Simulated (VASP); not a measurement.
# CdInPS (R3m) in VASP: single point with PBE

Aim: the single point of CdInPS with PBE.

Everything below comes from runs of VASP 6.6.1. Logs are shortened: lines on timing, memory, paths and dates and some standing lists are left out, and cuts for length are marked.

### Step 1. The cell of the first run

Symmetry: R3m, No. 160, trigonal system. The conventional cell has a = 4.202 Å, b = 4.202 Å, c = 20.625 Å, α = 90.00°, β = 90.00°, γ = 120.00°. Within 3.4 Å of Cd (site symmetry 3m) lie 1 P at 2.56 Å and 3 S at 2.60 Å. In (site symmetry 3m) has 3 P at 2.56 Å and 1 S at 2.56 Å within 3.4 Å. P (site symmetry 3m) has 3 In at 2.56 Å and 1 Cd at 2.56 Å within 3.4 Å. S (site symmetry 3m) has 1 In at 2.56 Å and 3 Cd at 2.60 Å within 3.4 Å.

### Step 2. Single point, PBE

INCAR reads:

```
SYSTEM = CdInPS
ALGO = Normal
EDIFF = 1E-6
ENCUT = 520
GGA = PE
ISIF = 2
ISMEAR = 0
LASPH = .True.
LCHARG = .True.
LELF = .True.
LREAL = .False.
LVHAR = .True.
LWAVE = .False.
NBANDS = 26
NELM = 100
PREC = Accurate
SIGMA = 0.01
```

KPOINTS reads:

```
k-points
0
Gamma
  8 8 8
  0 0 0
```

POSCAR reads:

```
CdInPS
1.0
    4.2017818670      0.0000000000      0.0000000000
    2.1008909330      3.6388498380      0.0000000000
    2.1008909330     -1.2129499460      6.8749063600
Cd In P S
1 1 1 1
Direct
    0.0042495588      0.9978752206      0.9936256618
    0.9974058904      0.5012970548      0.5038911644
    0.2523464942      0.8738267529      0.6214802587
    0.2459980566      0.3770009717      0.1310029151
```

Potentials or basis: VASP PAW PBE potentials, release 64 (Cd, In_d, P, S).

Command:

```
> cat potpaw_PBE.64/Cd/POTCAR potpaw_PBE.64/In_d/POTCAR potpaw_PBE.64/P/POTCAR potpaw_PBE.64/S/POTCAR > POTCAR
> mpirun -np 1 vasp_std > vasp.out
```

OUTCAR:

```text
SYSTEM = CdInPS
   EDIFF = 1E-6
   ENCUT = 520
   GGA = PE
   ISIF = 2
   ISMEAR = 0
   LASPH = .True.
   LREAL = .False.
   NELM = 100
   PREC = Accurate

 ion  position               nearest neighbor table
   1  0.004  0.998  0.994-   3 2.56   4 2.60   4 2.60   4 2.60
   2  0.997  0.501  0.504-   3 2.56   3 2.56   3 2.56   4 2.56
   3  0.252  0.874  0.621-   2 2.56   2 2.56   2 2.56   1 2.56
   4  0.246  0.377  0.131-   2 2.56   1 2.60   1 2.60   1 2.60

  LATTYP: Found a trigonal (rhomboedric) cell.
 ALAT       =     7.2903585471
 COS(alpha) =     0.8339116259

  Lattice vectors:

 A1 = (  -0.0000000010,   2.4258998920,   6.8749063600)
 A2 = (  -2.1008909340,  -1.2129499460,   6.8749063600)
 A3 = (   2.1008909330,  -1.2129499460,   6.8749063600)

Analysis of symmetry for initial positions (statically):
=====================================================================
 Subroutine PRICEL returns:
 Original cell was already a primitive cell.

 Routine SETGRP: Setting up the symmetry group for a
 trigonal (rhombohedral) supercell.

 Subroutine GETGRP returns: Found  6 space group operations
 (whereof  6 operations were pure point group operations)
 out of a pool of 12 trial point group operations.

The static configuration has the point symmetry C_3v.

Analysis of symmetry for dynamics (positions and initial velocities):
=====================================================================
 Subroutine PRICEL returns:
 Original cell was already a primitive cell.

 Routine SETGRP: Setting up the symmetry group for a
 trigonal (rhombohedral) supercell.

 Subroutine GETGRP returns: Found  6 space group operations
 (whereof  6 operations were pure point group operations)
 out of a pool of 12 trial point group operations.

The dynamic configuration has the point symmetry C_3v.

 Subroutine INISYM returns: Found  6 space group operations
 (whereof  6 operations are pure point group operations),
 and found     1 'primitive' translations

----------------------------------------------------------------------------------------

                                     Primitive cell

  volume of cell :     105.1149

  direct lattice vectors                    reciprocal lattice vectors
     4.201781867  0.000000000  0.000000000     0.237994268 -0.137406055 -0.096971018
     2.100890933  3.638849838  0.000000000     0.000000000  0.274812109  0.048485509
     2.100890933 -1.212949946  6.874906360     0.000000000  0.000000000  0.145456527

  length of vectors
     4.201781867  4.201781867  7.290358547     0.291419069  0.279056518  0.145456527

  position of ions in fractional coordinates (direct lattice)
     0.004249559  0.997875221  0.993625662
     0.997405890  0.501297055  0.503891164
     0.252346494  0.873826753  0.621480259
     0.245998057  0.377000972  0.131002915

  ion indices of the primitive-cell ions
   primitive index   ion index
                 1           1
                 2           2
                 3           3
                 4           4

----------------------------------------------------------------------------------------

 KPOINTS: k-points

Automatic generation of k-mesh.
 Grid dimensions read from file:
 generate k-points for:    8    8    8

 Generating k-lattice:

  Cartesian coordinates                     Fractional coordinates (reciprocal lattice)
     0.029749284 -0.017175757 -0.012121377     0.125000000  0.000000000  0.000000000
     0.000000000  0.034351514  0.006060689     0.000000000  0.125000000  0.000000000
     0.000000000  0.000000000  0.018182066     0.000000000  0.000000000  0.125000000

  Length of vectors
     0.036427384  0.034882065  0.018182066

  Shift w.r.t. Gamma in fractional coordinates (k-lattice)
     0.000000000  0.000000000  0.000000000

 Subroutine IBZKPT returns following result:
 ===========================================

 Found     65 irreducible k-points:

 Following reciprocal coordinates:
            Coordinates               Weight
  0.000000  0.000000  0.000000      1.000000
  0.125000  0.000000  0.000000      6.000000
  0.250000  0.000000  0.000000      6.000000
  0.375000 -0.000000 -0.000000      6.000000
  0.500000  0.000000  0.000000      3.000000
  0.000000  0.125000  0.000000      6.000000
[... 16 lines left out ...]
  0.250000  0.000000  0.125000      6.000000
  0.375000 -0.000000  0.125000      6.000000
 [... further k-points ...]
   k-points           NKPTS =     65   k-points in BZ     NKDIM =     65   number of bands    NBANDS=     26
   number of dos      NEDOS =    301   number of ions     NIONS =      4
   total plane-waves  NPLWV =  55296
   dimension x,y,z NGX =    32 NGY =   32 NGZ =   54
   dimension x,y,z NGXF=    64 NGYF=   64 NGZF=  108
   ions per type =               1   1   1   1
   NGX,Y,Z   is equivalent  to a cutoff of  12.66, 12.66, 12.31 a.u.
   NGXF,Y,Z  is equivalent  to a cutoff of  25.32, 25.32, 24.63 a.u.
 SYSTEM =  CdInPS
   PREC   = accura    normal or accurate (medium, high low for compatibility)
   ISTART =      0    job   : 0-new  1-cont  2-samecut
   ICHARG =      2    charge: 1-file 2-atom 10-const
   ISPIN  =      1    spin polarized calculation?
   LNONCOLLINEAR =      F non collinear calculations
   LSORBIT =      F    spin-orbit coupling
   LASPH  =      T    aspherical Exc in radial PAW
   ENCUT  =  520.0 eV  38.22 Ry    6.18 a.u.   7.81  7.81 13.56*2*pi/ulx,y,z
   NELM   =    100;   NELMIN=  2; NELMDL= -5     # of ELM steps
   EDIFF  = 0.1E-05   stopping-criterion for ELM
   LREAL  =      F    real-space projection
   EDIFFG = 0.1E-04   stopping-criterion for IOM
   NSW    =      0    number of steps for IOM
   IBRION =     -1    ionic relax: 0-MD 1-quasi-New 2-CG
   NFREE  =      0    steps in history (QN), initial steepest desc. (CG)
   ISIF   =      2    stress and relaxation
   ISYM   =      2    0-nonsym 1-usesym 2-fastsym
   POTIM  = 0.5000    time-step for ionic-motion
   TEBEG  =    0.0;   TEEND  =   0.0 temperature during run
   PSTRESS=    0.0 pullay stress
   NELECT =      36.0000    total number of electrons
   NUPDOWN=      -1.0000    fix difference up-down
   EMIN   =  10.00;   EMAX   =-10.00  energy-range for DOS
   EFERMI =   0.00;   METHOD = LEGACY
   ISMEAR =     0;   SIGMA  =   0.01  broadening in eV -4-tet -1-fermi 0-gaus
   EFERMI_NEDOS =   21; number of points for ismear=-14 and -15
   IALGO  =     38    algorithm
   IMIX   =      4    mixing-type and parameters
     AMIX     =   0.40;   BMIX     =  1.00
     AMIX_MAG =   1.60;   BMIX_MAG =  1.00
  volume/ion in A,a.u.               =      26.28       177.34
  Fermi-wavevector in a.u.,A,eV,Ry     =   1.145392  2.164477 17.849797  1.311923
  Thomas-Fermi vector in A             =   2.282081
   LORBIT       =      0    0 simple, 1 ext, 2 COOP (PROOUT), +10 PAW based schemes
   GGA     = PE    functional components
   LHFCALC =     F    Hartree Fock is set to
   AEXX    =    0.0000 exact exchange contribution
   IVDW    =     0    specifies the selected vdW correction
   LEPSILON=     F    determine dielectric tensor
   LRPA    =     F    only Hartree local field effects (RPA)
 non-spin polarized calculation
 Gauss-broadening in eV      SIGMA  =   0.01
  energy-cutoff  :      520.00
  volume of cell :      105.11
 maximum number of plane-waves:      2851
   NGX = 15   NGY = 15   NGZ = 27

 number of electron      36.0000006 magnetization

 Free energy of the ion-electron system (eV)
  ---------------------------------------------------
  ext. energy  EPLUGINS =         0.00000000
  ---------------------------------------------------
  free energy    TOTEN  =       -14.52263110 eV

  energy without entropy =      -14.52263110  energy(sigma->0) =      -14.52263110

 E-fermi :   3.0272     XC(G=0):  -8.9922

 val. band max:        2.9379549113   @ k =   0.0000   0.0000   0.0000
 cond. band min:       3.5487070013   @ k =   0.0000   0.0000   0.0000
 fundamental gap:      0.6107520901
 Fermi energy:         3.0272014083

 k-point     1 :       0.0000    0.0000    0.0000
  band No.  band energies     occupation
      1     -11.1229      2.00000
      2     -10.9566      2.00000
      3     -10.9566      2.00000
      4     -10.8490      2.00000
      5     -10.8490      2.00000
      6      -9.4391      2.00000
[... 18 lines left out ...]
     25       9.0699      0.00000
     26      10.1028      0.00000

 k-point     2 :       0.1250    0.0000    0.0000
  band No.  band energies     occupation
      1     -11.1164      2.00000
      2     -10.9691      2.00000
      3     -10.9493      2.00000
      4     -10.8523      2.00000
      5     -10.8473      2.00000
      6      -9.3872      2.00000
[... 18 lines left out ...]
     25       9.3678      0.00000
     26      10.1359      0.00000

 k-point     3 :       0.2500    0.0000    0.0000
  band No.  band energies     occupation
      1     -11.1025      2.00000
      2     -10.9968      2.00000
      3     -10.9337      2.00000
      4     -10.8598      2.00000
      5     -10.8411      2.00000
      6      -9.2670      2.00000
[... 18 lines left out ...]
     25       9.7011      0.00000
     26      10.2505      0.00000

 k-point     4 :       0.3750   -0.0000   -0.0000
  band No.  band energies     occupation
      1     -11.0936      2.00000
      2     -11.0191      2.00000
      3     -10.9217      2.00000
      4     -10.8670      2.00000
      5     -10.8309      2.00000
      6      -9.1540      2.00000
[... 18 lines left out ...]
     25      10.8953      0.00000
     26      11.6332      0.00000

 k-point     5 :       0.5000    0.0000    0.0000
  band No.  band energies     occupation
      1     -11.0926      2.00000
      2     -11.0255      2.00000
      3     -10.9179      2.00000
      4     -10.8699      2.00000
      5     -10.8255      2.00000
      6      -9.1092      2.00000
[... 18 lines left out ...]
     25      11.7728      0.00000
     26      12.2634      0.00000

 k-point     6 :       0.0000    0.1250    0.0000
  band No.  band energies     occupation
      1     -11.1164      2.00000
      2     -10.9691      2.00000
      3     -10.9493      2.00000
      4     -10.8523      2.00000
      5     -10.8473      2.00000
      6      -9.3890      2.00000
[... 427 lines left out ...]
 k-point    21 :       0.2500    0.5000    0.0000
  band No.  band energies     occupation
      1     -11.0774      2.00000
      2     -11.0314      2.00000
      3     -10.9245      2.00000
      4     -10.8603      2.00000
      5     -10.8380      2.00000
      6      -9.1127      2.00000
[... 18 lines left out ...]
     25       9.7197      0.00000
     26      10.0834      0.00000

 k-point    22 :       0.0000    0.0000    0.1250
  band No.  band energies     occupation
      1     -11.1228      2.00000
      2     -10.9565      2.00000
      3     -10.9565      2.00000
      4     -10.8490      2.00000
      5     -10.8490      2.00000
      6      -9.4324      2.00000
[... 18 lines left out ...]
     25       9.1142      0.00000
     26       9.9545      0.00000

 k-point    23 :       0.2500    0.0000    0.1250
  band No.  band energies     occupation
      1     -11.1024      2.00000
      2     -10.9970      2.00000
      3     -10.9337      2.00000
      4     -10.8599      2.00000
      5     -10.8411      2.00000
      6      -9.2716      2.00000
[... 18 lines left out ...]
     25      10.0530      0.00000
     26      10.1078      0.00000

 k-point    24 :       0.3750   -0.0000    0.1250
  band No.  band energies     occupation
      1     -11.0934      2.00000
      2     -11.0194      2.00000
      3     -10.9216      2.00000
      4     -10.8670      2.00000
      5     -10.8309      2.00000
      6      -9.1561      2.00000
[... 18 lines left out ...]
     25      10.8508      0.00000
     26      11.3573      0.00000

 [... further k-points ...]
[... 5 lines left out ...]
  --------------------------------------------------------------------------------------
  -------------------------------------------------------------------------------------
  Total        0.0619546      0.0619546      0.0731483     -0.0000000      0.0000000     -0.0000000
  in kB        0.9443211      0.9443211      1.1149368     -0.0000000      0.0000000     -0.0000000
  external PRESSURE =       1.0011930 kB  Pullay stress =       0.0000000 kB

 VOLUME and BASIS-vectors are now :
 -----------------------------------------------------------------------------
  energy-cutoff  :      520.00
  volume of cell :      105.11
      direct lattice vectors                 reciprocal lattice vectors
     4.201781867  0.000000000  0.000000000     0.237994268 -0.137406055 -0.096971018
     2.100890933  3.638849838  0.000000000     0.000000000  0.274812109  0.048485509
     2.100890933 -1.212949946  6.874906360     0.000000000  0.000000000  0.145456527

 POSITION                                       TOTAL-FORCE (eV/Angst)
 -----------------------------------------------------------------------------------
      4.20178      2.42590      6.83108         0.000000     -0.000000     -0.005318
      6.30267      1.21295      3.46420        -0.000000     -0.000000      0.003598
      4.20178      2.42590      4.27262         0.000000     -0.000000     -0.028204
      2.10089      1.21295      0.90063        -0.000000      0.000000      0.029925
 -----------------------------------------------------------------------------------
    total drift:                               -0.000011      0.000006      0.000599

  FREE ENERGIE OF THE ION-ELECTRON SYSTEM (eV)
  ---------------------------------------------------
  free  energy   TOTEN  =       -14.5226310978 eV

  energy  without entropy=      -14.5226310978  energy(sigma->0) =      -14.52263110
```

Run time: 63 s. Hardware: 1 thread of Intel Xeon 6975P-C (Granite Rapids), shared host; peak memory 0.36 GiB.

Results:

* Free energy: -14.5226 eV
* Pressure: 0.1 GPa
* Largest force: 0.030 eV/Å
* Band gap on the k mesh: 0.61 eV, direct

Forces on the atoms (eV/Å):
```
Cd   0.000  0.000 -0.005
In   0.000  0.000  0.004
P    0.000  0.000 -0.028
S    0.000  0.000  0.030
```

Levels at points of the mesh, in eV from the valence-band top:
```csv
k point,band 15,band 16,band 17,band 18,band 19,band 20,band 21,band 22
"(0.00, 0.00, 0.00)",-1.15,-0.21,0.00,0.00,0.61,1.95,4.75,4.75
"(0.50, 0.00, 0.00)",-2.30,-2.14,-0.91,-0.74,1.85,2.49,3.24,5.70
"(0.00, 0.50, 0.00)",-2.75,-1.86,-1.82,-1.34,2.69,3.73,4.06,5.04
"(0.00, 0.00, 0.50)",-1.03,-1.03,-0.20,-0.20,1.74,2.45,4.98,4.98
```

Caveat: spin-orbit coupling is left out, which moves the levels of the heavy elements.
